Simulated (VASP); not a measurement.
Wanted: the native input for a VASP 6.6.1 run.

| Quantity | Value |
| --- | --- |
| Task | single point |
| Functional | PBE |
| Potentials or basis | VASP PAW PBE potentials, release 64 (O, I, Zr_sv, Bi_d) |
| Cutoff | 520 eV |
| k mesh | 4 × 4 × 2 |
| Occupations | fermi-dirac, width 0.1 eV |
| Spin | no spin polarisation |
| Dipole correction | no |
| Further INCAR settings | ALGO = Fast; EDIFF = 1e-06; NBANDS = 46 |

The structure of ZrBi2IO4 lies in POSCAR:

```
ZrBi2IO4
1.0
    3.9172030000     -0.0033980000     -0.1172510000
   -0.0033980000      3.8536700000     -0.0070000000
   -0.2841620000     -0.0169640000      9.7009550000
O I Zr Bi
4 1 1 2
Direct
    0.4664972886      1.0410161905      0.8764268453
    0.9434140688      0.4694125726      0.8795347603
    0.4614990593      0.9191686485      0.1175708378
    1.0009112680      0.4405529394      0.1111500587
    0.0653776924      0.0490065668      0.5138518471
    0.0651239012      0.9752362651     -0.0028621413
    0.4727168372      0.5192309839      0.7570486760
    0.4859560990      0.4566924549      0.2372514547
```

The cell was built by a generator and needn't be a form met in nature.

These files were run (other wordings do the same):

INCAR

```
SYSTEM = ZrBi2IO4
PREC     = Accurate       ! precision mode
ENCUT    = 520            ! plane-wave cutoff, eV
EDIFF    = 1E-6           ! SCF threshold, eV
ISMEAR   = -1             ! smearing method
SIGMA    = 0.1            ! smearing width, eV
LREAL    = .FALSE.        ! projectors in reciprocal space
LASPH    = .TRUE.         ! aspherical terms in the spheres
NELM     = 100            ! most SCF steps
ALGO     = Fast           ! electronic algorithm
ISIF     = 2              ! what is computed and relaxed
LWAVE    = .FALSE.        ! write WAVECAR
LCHARG   = .FALSE.        ! write CHGCAR
GGA      = PE             ! functional
NBANDS   = 46             ! bands
```

KPOINTS

```
Automatic mesh
0
G
  4 4 2
  0 0 0
```

Potentials or basis: VASP PAW PBE potentials, release 64 (O, I, Zr_sv, Bi_d).

Command:

```bash
$ cat potpaw_PBE.64/O/POTCAR potpaw_PBE.64/I/POTCAR potpaw_PBE.64/Zr_sv/POTCAR potpaw_PBE.64/Bi_d/POTCAR > POTCAR
$ mpirun -np 1 vasp_std > vasp.out
```

Results of the run:

- Pressure: 11.0 GPa
- Largest force: 3.975 eV/Å
- Band gap on the k mesh: none (metal or under the smearing width)

Caveat: the k mesh is coarse (spacing up to 0.41 Å⁻¹), so the values aren't converged; spin-orbit coupling is left out, which moves the levels of the heavy elements; an odd number of electrons without spin polarisation forces a metal; a magnetic or distorted state may lie lower.

Wall time 5.4 min on 1 thread of Intel(R) Xeon(R) 6975P-C (Granite Rapids), on a shared host, peak memory 0.31 GiB.
